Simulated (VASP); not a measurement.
Calculation: PBEsol GGA, VASP's PBE PAW potentials (set 64) (plane waves; VASP).

Gaps are without spin-orbit coupling.

Order these relaxed crystals by band gap, smallest first: α-B, R-3m (166); Cs2AgBiBr6, Fm-3m (225); SnSe2, P-3m1 (164); CsBr, Pm-3m (221).

SnSe2, P-3m1 (164) (0.59 eV), Cs2AgBiBr6, Fm-3m (225) (1.10 eV), α-B, R-3m (166) (1.32 eV), CsBr, Pm-3m (221) (4.42 eV)
